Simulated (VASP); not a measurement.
Input of a VASP 6.6.1 run:

INCAR

```
  PREC = Normal
  ENCUT = 520
  EDIFF = 1E-4
  ISMEAR = 0
  SIGMA = 0.15
  LREAL = F
  LASPH = T
  NELM = 60
  ALGO = Fast
  ISIF = 3
  LWAVE = F
  LCHARG = F
  GGA = PE
  IBRION = 2
  NSW = 24
  EDIFFG = -0.08
```

Contents of KPOINTS:

```
regular mesh
0
Gamma
  6 6 3
```

File POSCAR:

```
TiRuN2
1.0
    2.7753526000      0.0000000000      0.0000000000
    0.0000000000      2.7753526000      0.0000000000
    0.0000000000      0.0000000000      5.5992224700
Ti Ru N
1 1 2
Direct
    0.0000000000      0.0000000000      0.5000000000
    0.0000000000      0.0000000000      0.0000000000
    0.5000000000      0.5000000000      0.2260580100
    0.5000000000      0.5000000000      0.7739419900
```

Potentials or basis: VASP PAW PBE potentials, release 64 (Ti_sv, Ru_pv, N).

Run with:

```bash
$ cat potpaw_PBE.64/Ti_sv/POTCAR potpaw_PBE.64/Ru_pv/POTCAR potpaw_PBE.64/N/POTCAR > POTCAR
$ mpirun -np 1 vasp_std > vasp.out
```

What does it give for the relaxed cell?

a = 2.670 Å, b = 2.670 Å, c = 5.256 Å, α = 90.00°, β = 90.00°, γ = 90.00°.

Predict the band gap on the k mesh.

none (metal or under the smearing width).

Stress tensor (GPa, compression positive):
```
-0.33  0.00  0.00
 0.00 -0.33  0.00
 0.00  0.00  0.03
```

Caveat: the k mesh is coarse (spacing up to 0.38 Å⁻¹), so the values aren't converged.

Run time: the PBE cell relaxation behind this (4 atoms in its input) took 36 s of wall time on one MPI rank of Intel Xeon 6975P-C (Granite Rapids). The host was shared with other jobs.
